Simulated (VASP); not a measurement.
# YAl3Si3O12 in VASP: electric field gradients with PBE

Aim: the electric field gradients of YAl3Si3O12 with PBE.

Program: VASP 6.6.1. These are calculated values, not measurements. Logs are shortened: lines on timing, memory, paths and dates and some standing lists are left out, and cuts for length are marked.

### Step 1. The cell of the first run

The cell holds a disordered packing, 38 atoms: a = 7.993 Å, b = 7.953 Å, c = 8.215 Å, α = 89.01°, β = 88.43°, γ = 91.94°.

### Step 2. Electric field gradients, PBE

INCAR reads:

```
SYSTEM = YAl3Si3O12
PREC = Accurate
ENCUT = 520
EDIFF = 1E-8
ISMEAR = 0
SIGMA = 0.01
LREAL = Auto
LASPH = .True.
NELM = 60
ALGO = Normal
ISIF = 2
LWAVE = .False.
LCHARG = .False.
GGA = PE
LEFG = .True.
ISYM = 0
NBANDS = 129
```

KPOINTS reads:

```
Automatic mesh
0
Gamma
  2 2 2
  0 0 0
```

POSCAR reads:

```
YAl3Si3O12
1.0
    7.9909607400     -0.1356550000      0.1117974600
   -0.1356550000      7.9515593900      0.0707079800
    0.1117974600      0.0707079800      8.2140847900
Si Y Al O
6 2 6 24
Direct
    0.1444147800      0.3638609400      0.1431760300
    0.5919881800      0.4698765500      0.0649508300
    0.4234478900      0.8883605600      0.8168108600
    0.3046909700      0.7080646700      0.1518008000
    0.7936224000      0.9155780400      0.4201815300
    0.9236489700      0.5009989100      0.5562056900
    0.5463799500      0.5941924100      0.6080196100
    0.4465712700      0.0591073500      0.3235508000
    0.1630356700      0.8352899200      0.5183040000
    0.9264090600      0.7179561400      0.1055144800
    0.8343075900      0.8026127800      0.7695675700
    0.7774642900      0.3018459900      0.2915255700
    0.3785160100      0.2923391100      0.8231260000
    0.1963669400      0.2726474700      0.5083310700
    0.1276716400      0.5883047500      0.1322718300
    0.8170191500      0.5884229600      0.7039273900
    0.9595281300      0.8338704900      0.9295367900
    0.2853721900      0.8218294600      0.3123947300
    0.7592945400      0.4661961700      0.4352005600
    0.2598414700      0.3074043900      0.2970542900
    0.4398162000      0.0879944400      0.8056262800
    0.2225646300      0.3117236700      0.9718560900
    0.5952378500      0.2876266000      0.1670065000
    0.6107431800      0.8093438800      0.7955125600
    0.7223659400      0.1074154500      0.3921589300
    0.3180181600      0.7830422100      0.6786033200
    0.3579967800      0.3725519100      0.6205027800
    0.2397910400      0.0555288400      0.5041383600
    0.9608542100      0.2895827600      0.1819950800
    0.4531393600      0.5782484800      0.1666865100
    0.5365055000      0.4435966800      0.8771240100
    0.0767468900      0.6263181200      0.4945928300
    0.9174458900      0.9052237400      0.5820512900
    0.9072834900      0.8519418300      0.2703279400
    0.3473759900      0.8424986600      0.0039824900
    0.7712412300      0.5612159600      0.0872837300
   -0.0018747700      0.3159479300      0.5830243400
    0.6099443100      0.8188368000      0.4417675100
```

Potentials or basis: VASP PAW PBE potentials, release 64 (Si, Y_sv, Al, O).

Run with:

```console
$ cat potpaw_PBE.64/Si/POTCAR potpaw_PBE.64/Y_sv/POTCAR potpaw_PBE.64/Al/POTCAR potpaw_PBE.64/O/POTCAR > POTCAR
$ mpirun -np 1 vasp_std > vasp.out
```

OUTCAR:

```text
SYSTEM = YAl3Si3O12
   PREC = Accurate
   ENCUT = 520
   EDIFF = 1E-8
   ISMEAR = 0
   LREAL = Auto
   LASPH = .True.
   NELM = 60
   ISIF = 2
   GGA = PE
   ISYM = 0

 ion  position               nearest neighbor table
   1  0.144  0.364  0.143-  29 1.59  22 1.59  20 1.65  15 1.80   4 2.99  14 3.12  12 3.16  13 3.25

   2  0.592  0.470  0.065-  36 1.60  31 1.63  30 1.65  23 1.66  12 2.77  13 3.00   4 3.10
   3  0.423  0.888  0.817-  21 1.59  24 1.65  26 1.65  35 1.67   7 3.10  13 3.25
   4  0.305  0.708  0.152-  30 1.60  18 1.62  35 1.63  15 1.69   1 2.99  10 3.06   2 3.10   8 3.33

   5  0.794  0.916  0.420-  34 1.61  38 1.64  25 1.66  33 1.68  11 3.02   8 3.15   9 3.16  10 3.22
                            12 3.24   7 3.49
   6  0.924  0.501  0.556-  32 1.62  37 1.62  16 1.64  19 1.69  14 2.91  12 2.96  11 3.09   7 3.15
                             9 3.23
   7  0.546  0.594  0.608-  38 2.27  27 2.28  16 2.32  24 2.37  19 2.45  26 2.47  31 2.49   3 3.10
                            11 3.13   6 3.15  13 3.19   5 3.49   9 3.75  14 3.84
   8  0.447  0.059  0.324-  28 2.19  18 2.25  25 2.31  23 2.46  20 2.53  38 2.54  14 3.06   5 3.15
                             9 3.21  12 3.22   4 3.33
   9  0.163  0.835  0.518-  32 1.79  28 1.84  26 1.88  18 1.94  33 2.11   5 3.16   8 3.21   6 3.23
                            11 3.30   7 3.75
  10  0.926  0.718  0.106-  17 1.71  36 1.74  34 1.74  15 1.96  11 2.95   4 3.06   5 3.22
  11  0.834  0.803  0.770-  17 1.69  24 1.80  16 1.80  33 1.83  10 2.95   5 3.02   6 3.09   7 3.13
                             9 3.30
  12  0.777  0.302  0.292-  29 1.71  25 1.78  19 1.78  23 1.80  36 2.64   2 2.77   6 2.96   1 3.16
                             8 3.22   5 3.24
  13  0.379  0.292  0.823-  21 1.72  22 1.73  31 1.78  27 1.79   2 3.00  14 3.01   7 3.19   3 3.25
                             1 3.25
  14  0.196  0.273  0.508-  37 1.73  28 1.77  27 1.78  20 1.81   6 2.91  13 3.01   8 3.06   1 3.12
                             7 3.84
  15  0.128  0.588  0.132-   4 1.69   1 1.80  10 1.96
  16  0.817  0.588  0.704-   6 1.64  11 1.80   7 2.32
  17  0.960  0.834  0.930-  11 1.69  10 1.71
  18  0.285  0.822  0.312-   4 1.62   9 1.94   8 2.25
  19  0.759  0.466  0.435-   6 1.69  12 1.78   7 2.45
  20  0.260  0.307  0.297-   1 1.65  14 1.81   8 2.53
  21  0.440  0.088  0.806-   3 1.59  13 1.72
  22  0.223  0.312  0.972-   1 1.59  13 1.73
  23  0.595  0.288  0.167-   2 1.66  12 1.80   8 2.46
  24  0.611  0.809  0.796-   3 1.65  11 1.80   7 2.37
  25  0.722  0.107  0.392-   5 1.66  12 1.78   8 2.31
  26  0.318  0.783  0.679-   3 1.65   9 1.88   7 2.47
  27  0.358  0.373  0.621-  14 1.78  13 1.79   7 2.28
  28  0.240  0.056  0.504-  14 1.77   9 1.84   8 2.19
  29  0.961  0.290  0.182-   1 1.59  12 1.71
  30  0.453  0.578  0.167-   4 1.60   2 1.65
  31  0.537  0.444  0.877-   2 1.63  13 1.78   7 2.49
  32  0.077  0.626  0.495-   6 1.62   9 1.79
  33  0.917  0.905  0.582-   5 1.68  11 1.83   9 2.11
  34  0.907  0.852  0.270-   5 1.61  10 1.74
  35  0.347  0.842  0.004-   4 1.63   3 1.67
  36  0.771  0.561  0.087-   2 1.60  10 1.74  12 2.64
  37  0.998  0.316  0.583-   6 1.62  14 1.73
  38  0.610  0.819  0.442-   5 1.64   7 2.27   8 2.54

IMPORTANT INFORMATION: All symmetrisations will be switched off!
NOSYMM: (Re-)initialisation of all symmetry stuff for point group C_1.

----------------------------------------------------------------------------------------

                                     Primitive cell

  volume of cell :     521.6352

  direct lattice vectors                    reciprocal lattice vectors
     7.990960740 -0.135655000  0.111797460     0.125202018  0.002151286 -0.001722575
    -0.135655000  7.951559390  0.070707980     0.002151286  0.125808087 -0.001112253
     0.111797460  0.070707980  8.214084790    -0.001722575 -0.001112253  0.121775128

  length of vectors
     7.992894000  7.953030783  8.215149860     0.125232347  0.125831395  0.121792389

  position of ions in fractional coordinates (direct lattice)
     0.144414780  0.363860940  0.143176030
     0.591988180  0.469876550  0.064950830
     0.423447890  0.888360560  0.816810860
     0.304690970  0.708064670  0.151800800
     0.793622400  0.915578040  0.420181530
     0.923648970  0.500998910  0.556205690
[... 30 lines left out ...]
     0.998125230  0.315947930  0.583024340
     0.609944310  0.818836800  0.441767510

  ion indices of the primitive-cell ions
   primitive index   ion index
[... 106 lines left out ...]
   EMIN   =  10.00;   EMAX   =-10.00  energy-range for DOS
   EFERMI =   0.00;   METHOD = LEGACY
   ISMEAR =     0;   SIGMA  =   0.01  broadening in eV -4-tet -1-fermi 0-gaus
   EFERMI_NEDOS =   21; number of points for ismear=-14 and -15
   IALGO  =     38    algorithm
   IMIX   =      4    mixing-type and parameters
     AMIX     =   0.40;   BMIX     =  1.00
     AMIX_MAG =   1.60;   BMIX_MAG =  1.00
  volume/ion in A,a.u.               =      13.73        92.64
  Fermi-wavevector in a.u.,A,eV,Ry     =   1.204963  2.277050 19.754780  1.451935
  Thomas-Fermi vector in A             =   2.340673
   LORBIT       =      0    0 simple, 1 ext, 2 COOP (PROOUT), +10 PAW based schemes
   GGA     = PE    functional components
   LHFCALC =     F    Hartree Fock is set to
   AEXX    =    0.0000 exact exchange contribution
   IVDW    =     0    specifies the selected vdW correction
   LEPSILON=     F    determine dielectric tensor
   LRPA    =     F    only Hartree local field effects (RPA)
 non-spin polarized calculation
 Gauss-broadening in eV      SIGMA  =   0.01
  energy-cutoff  :      520.00
  volume of cell :      521.64
 maximum number of plane-waves:     14078
 NGX is ok and might be reduce to    60
   NGX = 29   NGY = 29   NGZ = 31

 number of electron     207.9999992 magnetization

 Free energy of the ion-electron system (eV)
  ---------------------------------------------------
  ext. energy  EPLUGINS =         0.00000000
  ---------------------------------------------------
  free energy    TOTEN  =      -296.89078521 eV

  energy without entropy =     -296.89078521  energy(sigma->0) =     -296.89078521

 E-fermi :   1.5240     XC(G=0):  -9.0074

 val. band max:        1.4315509128   @ k =   0.5000   0.5000   0.5000
 cond. band min:       5.5333580246   @ k =   0.0000   0.0000   0.0000
 fundamental gap:      4.1018071118
 Fermi energy:         1.5240216212

 k-point     1 :       0.0000    0.0000    0.0000
  band No.  band energies     occupation
      1     -39.8379      2.00000
      2     -39.1073      2.00000
      3     -20.1299      2.00000
      4     -20.0829      2.00000
      5     -19.8931      2.00000
      6     -19.4408      2.00000
[... 941 lines left out ...]
    115       8.2820      0.00000
    116       8.2881      0.00000
 [bands above 116 left out]

------------------------ aborting loop because EDIFF is reached ----------------------------------------

  FORCE on cell =-STRESS in cart. coord.  units (eV):
  Direction    XX          YY          ZZ          XY          YZ          ZX
  --------------------------------------------------------------------------------------
  -------------------------------------------------------------------------------------
  Total        0.4952123      0.2765411      0.9940212     -0.2388873      0.1774611      0.3336711
  in kB        1.5210206      0.8493825      3.0530881     -0.7337306      0.5450630      1.0248547
  external PRESSURE =       1.8078304 kB  Pullay stress =       0.0000000 kB

 VOLUME and BASIS-vectors are now :
 -----------------------------------------------------------------------------
  energy-cutoff  :      520.00
  volume of cell :      521.64
      direct lattice vectors                 reciprocal lattice vectors
     7.990960740 -0.135655000  0.111797460     0.125202018  0.002151286 -0.001722575
    -0.135655000  7.951559390  0.070707980     0.002151286  0.125808087 -0.001112253
     0.111797460  0.070707980  8.214084790    -0.001722575 -0.001112253  0.121775128

 POSITION                                       TOTAL-FORCE (eV/Angst)
 -----------------------------------------------------------------------------------
      1.12066      2.88379      1.21793         0.004774      0.021261     -0.022223
      4.67407      3.66054      0.63292        -0.010492      0.007123      0.014896
      3.35456      7.06416      6.81951        -0.003690     -0.001207      0.034197
      2.35569      5.59962      1.33103        -0.008336      0.015748      0.005992
      6.26458      7.20232      3.60487         0.019572      0.033779      0.006367
      7.37506      3.89775      4.70741        -0.030237     -0.003394      0.006398
[... 30 lines left out ...]
      7.99830      2.41810      4.92294         0.015547     -0.043705      0.001412
      4.81235      6.45952      3.75480        -0.054117     -0.028698      0.019487
 -----------------------------------------------------------------------------------
    total drift:                                0.025213     -0.015541     -0.002279

  FREE ENERGIE OF THE ION-ELECTRON SYSTEM (eV)
  ---------------------------------------------------
  free  energy   TOTEN  =      -296.8907852124 eV

  energy  without entropy=     -296.8907852124  energy(sigma->0) =     -296.89078521

 Electric field gradients (V/A^2)
---------------------------------------------------------------------
 ion       V_xx      V_yy      V_zz      V_xy      V_xz      V_yz
---------------------------------------------------------------------
   1     -28.204    54.615   -26.411    -6.487    20.487     2.647
   2      -4.038     9.754    -5.716   -13.129   -14.593    -1.882
   3      13.621   -27.470    13.849    -3.690    -5.774   -11.537
   4       9.911    -6.201    -3.710    11.100    12.528    -7.643
   5     -17.886    13.852     4.034     5.169    10.748    -7.165
   6     -11.506   -22.595    34.101     2.977    12.009    -8.120
[... 30 lines left out ...]
  37      -1.782    18.510   -16.728   -42.747   -15.330    -0.048
  38      38.948   -16.577   -22.371    14.363     7.984   -22.584
---------------------------------------------------------------------

 Electric field gradients after diagonalization (V/A^2)
 (convention: |V_zz| > |V_xx| > |V_yy|)
----------------------------------------------------------------------
 ion       V_xx      V_yy      V_zz     asymmetry (V_yy - V_xx)/ V_zz
----------------------------------------------------------------------
   1     -48.227    -6.907    55.135       0.749
   2      19.500     3.507   -23.007       0.695
   3      20.340    10.704   -31.044       0.310
   4      18.935     2.570   -21.505       0.761
   5      17.636     6.161   -23.796       0.482
   6     -25.533   -12.392    37.925       0.347
[... 30 lines left out ...]
  37     -41.638   -11.965    53.603       0.554
  38      42.548     2.568   -45.116       0.886
----------------------------------------------------------------------

           NMR quadrupolar parameters

 Cq : quadrupolar parameter    Cq=e*Q*V_zz/h
 eta: asymmetry parameters     (V_yy - V_xx)/ V_zz
 Q  : nuclear electric quadrupole moment in mb (millibarn)
----------------------------------------------------------------------
 ion       Cq(MHz)       eta       Q (mb)
----------------------------------------------------------------------
   1       0.133       0.749       1.000
   2      -0.056       0.695       1.000
   3      -0.075       0.310       1.000
   4      -0.052       0.761       1.000
   5      -0.058       0.482       1.000
   6       0.092       0.347       1.000
[... 30 lines left out ...]
  37       0.130       0.554       1.000
  38      -0.109       0.886       1.000
----------------------------------------------------------------------
```

It took 11 min on 1 thread of Intel Xeon 6975P-C (Granite Rapids), shared host; peak memory 0.73 GiB.

What came out:

```yaml
Free_energy: -296.8908 eV
Pressure: 0.2 GPa
Largest_force: 0.064 eV/Å
Band_gap_on_the_k_mesh: 4.10 eV (least direct gap 4.13 eV)
Largest_electric_field_gradient_by_atom: Si +55.1, -23.0, -31.0, -21.5, -23.8, +37.9; Y -94.4, -154.9; Al -50.2, +42.0, -42.7, +22.7, +26.3, -25.1; O -92.3, +48.8, +35.0, +59.8, -55.7, +66.2, +70.1, +73.6, -54.6, +66.1, +54.3, +64.9, -35.2, -42.8, +66.8, +85.3, +60.2, +70.5, -75.4, +70.8, +88.6, +74.3, +53.6, -45.1 V/Å²
```

Forces in eV/Å, atoms in the order of the input:
```
Si   0.005  0.021 -0.022
Si  -0.010  0.007  0.015
Si  -0.004 -0.001  0.034
Si  -0.008  0.016  0.006
Si   0.020  0.034  0.006
Si  -0.030 -0.003  0.006
Y   -0.013 -0.006 -0.012
Y    0.006  0.005 -0.011
Al   0.025 -0.007 -0.008
Al   0.011 -0.008  0.019
Al  -0.026  0.004 -0.005
Al  -0.010 -0.020  0.007
Al   0.004 -0.016 -0.008
Al   0.031 -0.017  0.001
O   -0.026 -0.018 -0.004
O   -0.004  0.029  0.018
O    0.013  0.004  0.004
O   -0.012  0.026  0.054
O   -0.015 -0.011 -0.018
O    0.006 -0.007  0.033
O   -0.016  0.056  0.003
O    0.040 -0.003 -0.048
O   -0.001 -0.035  0.017
O    0.045 -0.004 -0.004
O   -0.002  0.025 -0.012
O   -0.030 -0.007 -0.028
O   -0.008  0.006 -0.002
O   -0.012  0.008  0.001
O   -0.054 -0.001  0.032
O    0.014 -0.014 -0.020
O   -0.018 -0.007 -0.033
O    0.026  0.031 -0.006
O    0.016 -0.020  0.021
O    0.019 -0.033 -0.041
O    0.010 -0.001 -0.031
O    0.047  0.040  0.012
O    0.016 -0.044  0.001
O   -0.054 -0.029  0.019
```

Electric field gradients, principal values (V/Å²):
| atom | least | middle | greatest (by size) |
| --- | --- | --- | --- |
| 1 Si | -6.907 | -48.227 | 55.135 |
| 2 Si | 3.507 | 19.500 | -23.007 |
| 3 Si | 10.704 | 20.340 | -31.044 |
| 4 Si | 2.570 | 18.935 | -21.505 |
| 5 Si | 6.161 | 17.636 | -23.796 |
| 6 Si | -12.392 | -25.533 | 37.925 |
| 7 Y | 20.793 | 73.612 | -94.405 |
| 8 Y | 8.614 | 146.243 | -154.857 |
| 9 Al | 19.519 | 30.665 | -50.184 |
| 10 Al | -12.427 | -29.620 | 42.047 |
| 11 Al | 14.786 | 27.869 | -42.656 |
| 12 Al | -1.691 | -20.981 | 22.671 |
| 13 Al | -9.790 | -16.473 | 26.263 |
| 14 Al | 1.817 | 23.315 | -25.132 |
| 15 O | 22.541 | 69.780 | -92.320 |
| 16 O | -13.913 | -34.937 | 48.849 |
| 17 O | -6.536 | -28.474 | 35.010 |
| 18 O | -13.111 | -46.719 | 59.830 |
| 19 O | 7.998 | 47.730 | -55.727 |
| 20 O | -1.963 | -64.286 | 66.249 |
| 21 O | -28.947 | -41.188 | 70.134 |
| 22 O | -33.066 | -40.556 | 73.622 |
| 23 O | 3.158 | 51.461 | -54.619 |
| 24 O | -16.589 | -49.549 | 66.138 |
| 25 O | -12.865 | -41.477 | 54.342 |
| 26 O | -5.134 | -59.754 | 64.888 |
| 27 O | 16.062 | 19.089 | -35.151 |
| 28 O | 2.054 | 40.748 | -42.802 |
| 29 O | -19.114 | -47.665 | 66.779 |
| 30 O | -30.385 | -54.906 | 85.291 |
| 31 O | -9.263 | -50.902 | 60.165 |
| 32 O | -27.883 | -42.572 | 70.455 |
| 33 O | 17.394 | 58.043 | -75.438 |
| 34 O | -24.309 | -46.509 | 70.818 |
| 35 O | -29.312 | -59.277 | 88.589 |
| 36 O | -23.756 | -50.524 | 74.280 |
| 37 O | -11.965 | -41.638 | 53.603 |
| 38 O | 2.568 | 42.548 | -45.116 |

Caveat: without QUAD_EFG the Cq values of the log hold for a quadrupole moment of 1 mb, not for the nuclei.
